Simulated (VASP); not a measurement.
Computed with PBE GGA, VASP's PBE PAW potentials (set 64) (plane waves; VASP 6.6.1).

VASP input:

POSCAR:
```
AlCu36
1.0
  7.7035817055   0.0000000000   0.0000000000
  3.8517908527   6.6714973592   0.0000000000
  0.0000000000   0.0000000000  20.3733409520
Cu Al
36 1
direct
  0.0000000000   0.0000000000   0.3456330000
  0.3333330000   0.0000000000   0.3456330000
  0.6666670000   0.0000000000   0.3456330000
  0.0000000000   0.3333330000   0.3456330000
  0.3333330000   0.3333330000   0.3456330000
  0.6666670000   0.3333330000   0.3456330000
  0.0000000000   0.6666670000   0.3456330000
  0.3333330000   0.6666670000   0.3456330000
  0.6666670000   0.6666670000   0.3456330000
  0.1111110000   0.1111110000   0.4485440000
  0.4444440000   0.1111110000   0.4485440000
  0.7777780000   0.1111110000   0.4485440000
  0.1111110000   0.4444440000   0.4485440000
  0.4444440000   0.4444440000   0.4485440000
  0.7777780000   0.4444440000   0.4485440000
  0.1111110000   0.7777780000   0.4485440000
  0.4444440000   0.7777780000   0.4485440000
  0.7777780000   0.7777780000   0.4485440000
 -0.1111110000   0.2222220000   0.5514560000
  0.2222220000   0.2222220000   0.5514560000
  0.5555560000   0.2222220000   0.5514560000
 -0.1111110000   0.5555560000   0.5514560000
  0.2222220000   0.5555560000   0.5514560000
  0.5555560000   0.5555560000   0.5514560000
 -0.1111110000   0.8888890000   0.5514560000
  0.2222220000   0.8888890000   0.5514560000
  0.5555560000   0.8888890000   0.5514560000
  0.0000000000   0.0000000000   0.6543670000
  0.3333330000   0.0000000000   0.6543670000
  0.6666670000   0.0000000000   0.6543670000
  0.0000000000   0.3333330000   0.6543670000
  0.3333330000   0.3333330000   0.6543670000
  0.6666670000   0.3333330000   0.6543670000
  0.0000000000   0.6666670000   0.6543670000
  0.3333330000   0.6666670000   0.6543670000
  0.6666670000   0.6666670000   0.6543670000
  0.4444440000   0.4444440000   0.7318190000
```

### INCAR
```
! general
SYSTEM   =  AlCu36
PREC     =  Normal
ENCUT    =  400
LREAL    =  Auto   ! projection in real space or not
LASPH    =  .TRUE.
ISYM     =  0

! electronic loop
EDIFF    =  1E-5   ! SCF stop (eV)
NELM     =  100
NELMIN   =  4
ALGO     =  Fast   ! Davidson, then RMM-DIIS
LMAXMIX  =  4

! smearing
ISMEAR   =  1   ! Methfessel-Paxton
SIGMA    =  0.1

! functional
GGA      =  PE   ! PBE

! ions
IBRION   =  2
NSW      =  60   ! most ionic steps
ISIF     =  2   ! forces and stress, cell fixed
EDIFFG   =  -0.03

! output
LWAVE    =  .FALSE.
LCHARG   =  .FALSE.
```

**KPOINTS**
```
Automatic mesh
0
Monkhorst-Pack
3 3 1
0 0 0
```

POTCAR, in this order: Cu Al (PBE.64 set). Program: vasp_std.

The run wrote:

OSZICAR:
```
...
RMM:   4    -0.129869132322E+03   -0.20730E-01   -0.27408E-01  3252   0.144E+00    0.799E-01
RMM:   5    -0.129867553632E+03    0.15787E-02   -0.15759E-02  2803   0.386E-01    0.753E-01
RMM:   6    -0.129863016965E+03    0.45367E-02   -0.38098E-03  2520   0.243E-01    0.468E-01
RMM:   7    -0.129860612261E+03    0.24047E-02   -0.12982E-02  3042   0.320E-01    0.274E-01
RMM:   8    -0.129860127590E+03    0.48467E-03   -0.16555E-03  2422   0.192E-01    0.196E-01
RMM:   9    -0.129859876773E+03    0.25082E-03   -0.69903E-04  2560   0.873E-02    0.102E-01
RMM:  10    -0.129859870618E+03    0.61551E-05   -0.12643E-03  2996   0.881E-02    0.634E-02
RMM:  11    -0.129859851851E+03    0.18767E-04   -0.72812E-05  2055   0.304E-02    0.462E-02
RMM:  12    -0.129859831741E+03    0.20110E-04   -0.11223E-04  2231   0.295E-02    0.153E-02
RMM:  13    -0.129859838185E+03   -0.64442E-05   -0.33689E-05  1666   0.202E-02
   2 F= -.12985984E+03 E0= -.12985475E+03  d E =-.566783E+00
       N       E                     dE             d eps       ncg     rms          rms(c)
DAV:   1    -0.129860493865E+03   -0.66212E-03   -0.14431E+00  2492   0.249E+00    0.115E-01
RMM:   2    -0.129862024604E+03   -0.15307E-02   -0.19481E-02  2404   0.667E-01    0.596E-02
RMM:   3    -0.129862927349E+03   -0.90275E-03   -0.96416E-03  3075   0.292E-01    0.708E-02
RMM:   4    -0.129862957217E+03   -0.29868E-04   -0.13306E-03  2834   0.109E-01    0.647E-02
RMM:   5    -0.129862952660E+03    0.45573E-05   -0.12284E-04  2324   0.323E-02    0.634E-02
RMM:   6    -0.129862951461E+03    0.11990E-05   -0.13480E-05  1408   0.132E-02
   3 F= -.12986295E+03 E0= -.12985765E+03  d E =-.569897E+00
       N       E                     dE             d eps       ncg     rms          rms(c)
DAV:   1    -0.129873834786E+03   -0.10882E-01   -0.51021E+00  2503   0.496E+00    0.167E-01
RMM:   2    -0.129879887327E+03   -0.60525E-02   -0.64008E-02  2410   0.129E+00    0.168E-01
RMM:   3    -0.129883212587E+03   -0.33253E-02   -0.37823E-02  3386   0.607E-01    0.118E-01
RMM:   4    -0.129883155235E+03    0.57352E-04   -0.14880E-03  3275   0.101E-01    0.106E-01
RMM:   5    -0.129883077173E+03    0.78062E-04   -0.93821E-05  2347   0.396E-02    0.892E-02
RMM:   6    -0.129882970269E+03    0.10690E-03   -0.43183E-04  2947   0.706E-02    0.457E-02
RMM:   7    -0.129882945519E+03    0.24750E-04   -0.19412E-04  2404   0.642E-02    0.328E-02
RMM:   8    -0.129882937201E+03    0.83177E-05   -0.62093E-05  1843   0.293E-02
   4 F= -.12988294E+03 E0= -.12987776E+03  d E =-.199857E-01
       N       E                     dE             d eps       ncg     rms          rms(c)
DAV:   1    -0.129839810351E+03    0.43135E-01   -0.31163E+01  2497   0.124E+01    0.433E-01
RMM:   2    -0.129880721094E+03   -0.40911E-01   -0.43804E-01  2412   0.328E+00    0.587E-01
RMM:   3    -0.129901558463E+03   -0.20837E-01   -0.26491E-01  3363   0.165E+00    0.307E-01
RMM:   4    -0.129901437349E+03    0.12111E-03   -0.11838E-02  3332   0.277E-01    0.294E-01
RMM:   5    -0.129900972691E+03    0.46466E-03   -0.55330E-04  2735   0.799E-02    0.260E-01
RMM:   6    -0.129899691332E+03    0.12814E-02   -0.33507E-03  3235   0.173E-01    0.925E-02
RMM:   7    -0.129899701129E+03   -0.97974E-05   -0.82221E-04  2539   0.119E-01    0.105E-01
RMM:   8    -0.129899580265E+03    0.12086E-03   -0.24256E-04  2418   0.764E-02    0.698E-02
RMM:   9    -0.129899548772E+03    0.31493E-04   -0.89381E-05  2291   0.298E-02    0.498E-02
RMM:  10    -0.129899514914E+03    0.33858E-04   -0.92557E-05  2324   0.277E-02    0.873E-03
RMM:  11    -0.129899519503E+03   -0.45891E-05   -0.40887E-05  1769   0.198E-02
   5 F= -.12989952E+03 E0= -.12989465E+03  d E =-.365680E-01
       N       E                     dE             d eps       ncg     rms          rms(c)
DAV:   1    -0.129899105654E+03    0.40926E-03   -0.52617E-01  2532   0.159E+00    0.470E-02
RMM:   2    -0.129899684489E+03   -0.57883E-03   -0.60627E-03  2407   0.396E-01    0.350E-02
RMM:   3    -0.129900014491E+03   -0.33000E-03   -0.34742E-03  3280   0.185E-01    0.397E-02
RMM:   4    -0.129900009848E+03    0.46434E-05   -0.19069E-04  2458   0.371E-02    0.342E-02
RMM:   5    -0.129900006231E+03    0.36162E-05   -0.16406E-05  1392   0.175E-02
   6 F= -.12990001E+03 E0= -.12989510E+03  d E =-.370548E-01
       N       E                     dE             d eps       ncg     rms          rms(c)
DAV:   1    -0.129900900465E+03   -0.89062E-03   -0.25929E+00  2497   0.353E+00    0.104E-01
RMM:   2    -0.129903880098E+03   -0.29796E-02   -0.31058E-02  2416   0.903E-01    0.967E-02
RMM:   3    -0.129905484328E+03   -0.16042E-02   -0.17633E-02  3333   0.407E-01    0.887E-02
RMM:   4    -0.129905463690E+03    0.20638E-04   -0.90908E-04  3241   0.780E-02    0.781E-02
RMM:   5    -0.129905439628E+03    0.24062E-04   -0.51285E-05  1675   0.235E-02    0.726E-02
RMM:   6    -0.129905345600E+03    0.94028E-04   -0.12434E-04  2504   0.468E-02    0.352E-02
RMM:   7    -0.129905359130E+03   -0.13530E-04   -0.35542E-04  3324   0.563E-02    0.378E-02
RMM:   8    -0.129905343039E+03    0.16091E-04   -0.20017E-05  1396   0.184E-02    0.240E-02
RMM:   9    -0.129905334391E+03    0.86477E-05   -0.20753E-05  1389   0.140E-02
   7 F= -.12990533E+03 E0= -.12990059E+03  d E =-.532816E-02
       N       E                     dE             d eps       ncg     rms          rms(c)
DAV:   1    -0.129899657455E+03    0.56856E-02   -0.42076E+00  2497   0.450E+00    0.136E-01
RMM:   2    -0.129904521669E+03   -0.48642E-02   -0.51025E-02  2416   0.116E+00    0.134E-01
RMM:   3    -0.129907116878E+03   -0.25952E-02   -0.29145E-02  3374   0.523E-01    0.115E-01
RMM:   4    -0.129907066662E+03    0.50216E-04   -0.12346E-03  3271   0.918E-02    0.103E-01
RMM:   5    -0.129907025498E+03    0.41164E-04   -0.76489E-05  2016   0.292E-02    0.960E-02
RMM:   6    -0.129906862194E+03    0.16330E-03   -0.18657E-04  2558   0.542E-02    0.450E-02
RMM:   7    -0.129906865238E+03   -0.30443E-05   -0.53679E-04  3335   0.729E-02    0.435E-02
RMM:   8    -0.129906848934E+03    0.16304E-04   -0.29761E-05  1482   0.236E-02    0.294E-02
RMM:   9    -0.129906840752E+03    0.81817E-05   -0.14028E-05  1383   0.140E-02
   8 F= -.12990684E+03 E0= -.12990234E+03  d E =-.683452E-02
       N       E                     dE             d eps       ncg     rms          rms(c)
DAV:   1    -0.129906653180E+03    0.19575E-03   -0.21280E-01  2532   0.101E+00    0.299E-02
RMM:   2    -0.129906892979E+03   -0.23980E-03   -0.25291E-03  2409   0.255E-01    0.245E-02
RMM:   3    -0.129907026750E+03   -0.13377E-03   -0.14657E-03  3322   0.118E-01    0.254E-02
RMM:   4    -0.129907023589E+03    0.31613E-05   -0.61988E-05  1968   0.230E-02
   9 F= -.12990702E+03 E0= -.12990247E+03  d E =-.701736E-02
       N       E                     dE             d eps       ncg     rms          rms(c)
DAV:   1    -0.129906975671E+03    0.51079E-04   -0.12205E-02  2540   0.244E-01    0.210E-02
RMM:   2    -0.129906987840E+03   -0.12169E-04   -0.16600E-04  2422   0.593E-02    0.107E-02
RMM:   3    -0.129906998743E+03   -0.10903E-04   -0.11039E-04  2251   0.315E-02    0.725E-03
RMM:   4    -0.129906997870E+03    0.87267E-06   -0.97601E-06  1275   0.153E-02
  10 F= -.12990700E+03 E0= -.12990245E+03  d E =-.699164E-02
       N       E                     dE             d eps       ncg     rms          rms(c)
DAV:   1    -0.129906757087E+03    0.24166E-03   -0.70439E-01  2504   0.183E+00    0.577E-02
RMM:   2    -0.129907535180E+03   -0.77809E-03   -0.80916E-03  2407   0.463E-01    0.579E-02
RMM:   3    -0.129907917058E+03   -0.38188E-03   -0.44930E-03  3316   0.211E-01    0.452E-02
RMM:   4    -0.129907907153E+03    0.99054E-05   -0.18481E-04  2443   0.369E-02    0.396E-02
RMM:   5    -0.129907899628E+03    0.75252E-05   -0.29002E-05  1494   0.267E-02
  11 F= -.12990790E+03 E0= -.12990330E+03  d E =-.901758E-03
```

OUTCAR:
```
------------------------ aborting loop because EDIFF is reached ----------------------------------------
  FORCE on cell =-STRESS in cart. coord.  units (eV):
  Direction    XX          YY          ZZ          XY          YZ          ZX
  --------------------------------------------------------------------------------------
  Total      -10.0592012    -10.0708460     -2.0251343      0.0100908      0.0089075      0.0154273
  in kB      -15.3920268    -15.4098451     -3.0987472      0.0154404      0.0136298      0.0236061
  external PRESSURE =     -11.3002064 kB  Pullay stress =       0.0000000 kB
  volume of cell :     1047.08
      direct lattice vectors                 reciprocal lattice vectors
     7.703581706  0.000000000  0.000000000     0.129809748 -0.074945694  0.000000000
     3.851790853  6.671497359  0.000000000     0.000000000  0.149891388  0.000000000
     0.000000000  0.000000000 20.373340952     0.000000000  0.000000000  0.049083751
 POSITION                                       TOTAL-FORCE (eV/Angst)
 -----------------------------------------------------------------------------------
      0.00059      0.00034      7.05249         0.001670      0.000964     -0.010712
      2.56842      0.00025      7.05109        -0.002048      0.001312     -0.010327
      8.98669      6.66603      7.05899         0.000200     -0.001277      0.004094
      1.28443      2.22419      7.05109         0.000112     -0.002429     -0.010327
      3.84473      2.21975      7.06028         0.000627      0.000362     -0.004049
      6.42643      2.22056      7.06026        -0.000549      0.000347     -0.004325
     10.26629      4.44968      7.05899        -0.001006      0.000812      0.004094
      5.13628      4.45517      7.06026         0.000026     -0.000649     -0.004325
      7.70902      4.45081      7.05814         0.001363      0.000787      0.003791
      1.28491      0.74184      9.10495         0.000578      0.000334      0.012664
      3.85191      0.73689      9.13080        -0.005250      0.003556     -0.000297
      6.41918      0.73740      9.13058         0.004786      0.003974     -0.000862
      2.56412      2.96741      9.13080         0.000454     -0.006324     -0.000297
      5.13581      2.96516      9.10743         0.000148      0.000085      0.004941
      7.70774      2.96836      9.13027        -0.000469     -0.005376     -0.000779
      3.84819      5.19047      9.13058         0.005834      0.002158     -0.000862
      6.42455      5.19092      9.13027        -0.004891      0.002282     -0.000778
      8.98723      5.18878      9.15097         0.000738      0.000426      0.003013
      7.71202      1.47804     11.20770         0.007070     -0.003546     -0.001241
      2.55920      1.47756     11.20814        -0.006069     -0.003504     -0.001202
      5.13520      1.48605     11.20903        -0.000037      0.001005      0.009358
      8.98767      3.70880     11.24922        -0.000801      0.000300     -0.002750
      3.85455      3.70419     11.20903         0.000852     -0.000535      0.009358
      6.41734      3.70505     11.20903        -0.001686     -0.000973      0.009276
     10.26905      5.92884     11.24905        -0.001127     -0.000651     -0.003240
      5.13604      5.93979     11.20770         0.000465      0.007896     -0.001241
      7.70576      5.92915     11.24922        -0.000141     -0.000844     -0.002750
      0.00512      0.00296     13.31130        -0.003521     -0.002033     -0.006709
      2.56364      0.00262     13.31259         0.002570     -0.000875     -0.007371
      5.13524      0.00610     13.33828        -0.000647     -0.003328     -0.002444
      1.28408      2.21887     13.31259         0.000527      0.002663     -0.007371
      3.82024      2.20561     13.27660        -0.006022     -0.003477      0.011045
      6.45056      2.20456     13.27635         0.006245     -0.003730      0.011442
      2.57290      4.44420     13.33828        -0.003206      0.001104     -0.002444
      5.13448      4.48407     13.27635        -0.000108      0.007273      0.011441
      7.69729      4.44403     13.33813         0.000966      0.000558     -0.001723
      5.13480      2.96458     15.19291         0.002346      0.001355     -0.006090
 -----------------------------------------------------------------------------------
    total drift:                               -0.010549     -0.006090     -0.042910
  FREE ENERGIE OF THE ION-ELECTRON SYSTEM (eV)
  ---------------------------------------------------
  free  energy   TOTEN  =      -129.9078996277 eV

  energy  without entropy=     -129.8940897617  energy(sigma->0) =     -129.90329634

 reached required accuracy - stopping structural energy minimisation
```
(Selected blocks of OUTCAR.)

**CONTCAR**
```
AlCu36
   1.00000000000000
     7.7035817055000004    0.0000000000000000    0.0000000000000000
     3.8517908527000002    6.6714973592000000    0.0000000000000000
     0.0000000000000000    0.0000000000000000   20.3733409519999995
  Cu              Al
    36     1
Direct
     0.0000509461793768    0.0000509468716340    0.3461628129187710
     0.3333866597409115    0.0000375792955740    0.3460939122768069
     0.6669692367808402    0.9991802992852163    0.3464815989846160
     0.0000375760226357    0.3333866539425136    0.3460939059614488
     0.3327219742707608    0.3327219698201773    0.3465450218103235
     0.6677909646193311    0.3328434505914369    0.3465440297811190
     0.9991802991086102    0.6669692262740722    0.3464815969405950
     0.3328434541919831    0.6677909672460154    0.3465440315821494
     0.6671376136822663    0.6671376026001765    0.3464398926054783
     0.1111954815686678    0.1111954781438296    0.4469050312142660
     0.4447887298236929    0.1104535809477355    0.4481738086784484
     0.7780065663806849    0.1105299426660910    0.4481631498857025
     0.1104535833971593    0.4447887225986855    0.4481738059997080
     0.4444519314061552    0.4444519321125434    0.4470267770261160
     0.7780739442466154    0.4449319041877516    0.4481480920340526
     0.1105299396323993    0.7780065641779914    0.4481631462853609
     0.4449319181727088    0.7780739353435157    0.4481480921672309
     0.7777532291656793    0.7777532293554669    0.4491637318990487
     0.8903228440965287    0.2215461709351083    0.5501158561058802
     0.2214728254677170    0.2214728512138034    0.5501374926345228
     0.5552260275035339    0.2227457898696209    0.5501811494935999
     0.8887286418607281    0.5559178584450115    0.5521540468592379
     0.2227457881492202    0.5552260340684081    0.5501811501582760
     0.5553553565379401    0.5553553527509180    0.5501812173685653
     0.8886820459302549    0.8886820472367214    0.5521457222837368
     0.2215461527402957    0.8903228521186298    0.5501158546392286
     0.5559178468310106    0.8887286456292638    0.5521540463073944
     0.0004432655519320    0.0004432557637589    0.6533683147674705
     0.3325894021529767    0.0003919990119471    0.6534320383999861
     0.6661467457272958    0.0009139052939479    0.6546926334738913
     0.0003919858023915    0.3325894157752269    0.6534320382211463
     0.3306026570757656    0.3306026607619671    0.6516651775461996
     0.6721241123132189    0.3304439226741943    0.6516532303302216
     0.0009139330415615    0.6661467401094725    0.6546926335625970
     0.3304439446075947    0.6721241217179398    0.6516532314195861
     0.6661219382115416    0.6661219295854989    0.6546856399619756
     0.4443644380080117    0.4443644615781324    0.7457250884152439
```

File OUTCAR:
```
 val. band max:        0.5055681620   @ k =   0.0000   0.3333   0.0000

 cond. band min:       0.5819230579   @ k =  -0.3333   0.3333   0.0000


 Fermi energy:         0.5619608273

 k-point     1 :       0.0000    0.0000    0.0000
  band No.  band energies     occupation
      1      -8.2276      2.00000
      2      -7.0381      2.00000
      3      -5.6754      2.00000
      4      -5.2263      2.00000
      5      -5.2251      2.00000
      6      -5.2119      2.00000
      7      -5.1940      2.00000
      8      -5.1873      2.00000
      9      -5.1858      2.00000
     10      -4.7356      2.00000
     11      -4.4764      2.00000
     12      -4.4755      2.00000
     13      -4.4302      2.00000
     14      -4.4223      2.00000
     15      -4.4213      2.00000
     16      -4.4184      2.00000
     17      -4.1167      2.00000
     18      -3.7830      2.00000
     19      -3.7826      2.00000
     20      -3.7413      2.00000
     21      -3.7212      2.00000
     22      -3.7210      2.00000
     23      -3.5971      2.00000
     24      -3.4550      2.00000
     25      -3.4527      2.00000
     26      -3.4524      2.00000
     27      -3.4322      2.00000
     28      -3.4321      2.00000
     29      -3.4260      2.00000
     30      -3.2956      2.00000
     31      -3.2955      2.00000
     32      -3.2593      2.00000
     33      -3.2576      2.00000
     34      -3.2377      2.00000
     35      -3.2377      2.00000
     36      -3.2289      2.00000
     37      -3.2267      2.00000
     38      -3.2265      2.00000
     39      -3.2048      2.00000
     40      -3.2042      2.00000
     41      -3.1926      2.00000
     42      -3.1639      2.00000
     43      -3.1414      2.00000
     44      -3.1037      2.00000
     45      -3.1035      2.00000
     46      -3.0643      2.00000
     47      -3.0642      2.00000
     48      -2.9734      2.00000
     49      -2.9733      2.00000
     50      -2.9341      2.00000
     51      -2.9339      2.00000
...
```

The cell holds a wide vacuum, so values per volume refer to the whole cell.

The cell is a thin slab with vacuum, built from Cu (fcc): Al adatom in an fcc hollow site of the close-packed face, an end point of its hop between hollow sites. The slab is a metal: the small gap between the printed band edges comes from the coarse k-mesh.
